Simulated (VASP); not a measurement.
All values below come from optB86b-vdW, VASP's PBE PAW potentials (set 64) (plane waves; VASP 6.6.1).

The input files of a VASP run:

File POSCAR:
```
Mg2Si
1
   -0.0000000000     3.1685671911     3.1685671911
    3.1685671911     0.0000000000     3.1685671911
    3.1685671911     3.1685671911     0.0000000000
Mg Si
2 1
Direct
  0.2500000000   0.2500000000   0.2500000000
  0.7500000000   0.7500000000   0.7500000000
  1.0000000000   0.0000000000   0.0000000000
```

File KPOINTS:
```
k-points along high-symmetry lines
15
Line-mode
Reciprocal
  0.000000   0.000000   0.000000 ! GAMMA
  0.500000   0.000000   0.500000 ! X

  0.500000   0.000000   0.500000 ! X
  0.625000   0.250000   0.625000 ! U

  0.375000   0.375000   0.750000 ! K
  0.000000   0.000000   0.000000 ! GAMMA

  0.000000   0.000000   0.000000 ! GAMMA
  0.500000   0.500000   0.500000 ! L

  0.500000   0.500000   0.500000 ! L
  0.500000   0.250000   0.750000 ! W

  0.500000   0.250000   0.750000 ! W
  0.500000   0.000000   0.500000 ! X
```

**INCAR**
```
! general
SYSTEM   = Mg2Si
PREC     = Accurate
ENCUT    = 520
LREAL    = F
LASPH    = T
ICHARG   = 11

! electronic loop
EDIFF    = 1E-7
NELM     = 100
ALGO     = Normal

! smearing
ISMEAR   = 0
SIGMA    = 0.05

! functional
GGA      = MK
LUSE_VDW = T
AGGAC    = 0.0
PARAM1   = 0.1234
PARAM2   = 1.0

! output
LWAVE    = F
LCHARG   = F
LORBIT   = 11
```

POTCAR, in this order: Mg Si (PBE.64 set). Program: vasp_std. Read from the step before: CHGCAR.

The resulting files:

**OSZICAR**
```
       N       E                     dE             d eps       ncg     rms          rms(c)
DAV:   1     0.997426544160E+01    0.99743E+01   -0.27713E+03  1440   0.720E+02
DAV:   2    -0.354285077410E+01   -0.13517E+02   -0.13127E+02  2008   0.640E+01
DAV:   3    -0.386562099007E+01   -0.32277E+00   -0.27405E+00  1944   0.101E+01
DAV:   4    -0.386852808418E+01   -0.29071E-02   -0.29065E-02  2224   0.832E-01
DAV:   5    -0.386854037839E+01   -0.12294E-04   -0.12294E-04  2064   0.407E-02
DAV:   6    -0.386854041068E+01   -0.32293E-07   -0.32267E-07  2176   0.236E-03
   1 F= -.38685404E+01 E0= -.38685300E+01  d E =-.208249E-04
```

### OUTCAR
```
 val. band max:        3.6119741684   @ k =   0.0000   0.0000   0.0000

 cond. band min:       3.8398923327   @ k =   0.5000   0.0000   0.5000



 k-point     1 :       0.0000    0.0000    0.0000
  band No.  band energies     occupation
      1      -5.5048      2.00000
      2       3.6120      1.99928
      3       3.6120      1.99928
      4       3.6120      1.99928
      5       5.5660      0.00000
      6       6.2147      0.00000
      7       6.2147      0.00000
      8       6.2147      0.00000

 k-point     2 :       0.0357    0.0000    0.0357
  band No.  band energies     occupation
      1      -5.4894      2.00000
      2       3.4935      2.00000
      3       3.5590      2.00000
      4       3.5590      2.00000
      5       5.6927      0.00000
      6       6.1642      0.00000
      7       6.2893      0.00000
      8       6.2893      0.00000

 k-point     3 :       0.0714    0.0000    0.0714
  band No.  band energies     occupation
      1      -5.4431      2.00000
      2       3.2035      2.00000
      3       3.4169      2.00000
      4       3.4169      2.00000
      5       5.9985      0.00000
      6       6.0249      0.00000
      7       6.4957      0.00000
      8       6.4957      0.00000

 k-point     4 :       0.1071    0.0000    0.1071
  band No.  band energies     occupation
      1      -5.3665      2.00000
      2       2.8349      2.00000
      3       3.2203      2.00000
      4       3.2203      2.00000
      5       5.8241      0.00000
      6       6.3460      0.00000
      7       6.7979      0.00000
      8       6.7979      0.00000

 k-point     5 :       0.1429    0.0000    0.1429
  band No.  band energies     occupation
      1      -5.2603      2.00000
      2       2.4361      2.00000
      3       2.9999      2.00000
      4       2.9999      2.00000
      5       5.5903      0.00000
      6       6.5194      0.00000
      7       7.1632      0.00000
      8       7.1633      0.00000
...
```

The density is held fixed in this step, so its total energy and stress have no physical meaning.

The compound is Mg2Si in the antifluorite structure. It was relaxed first.
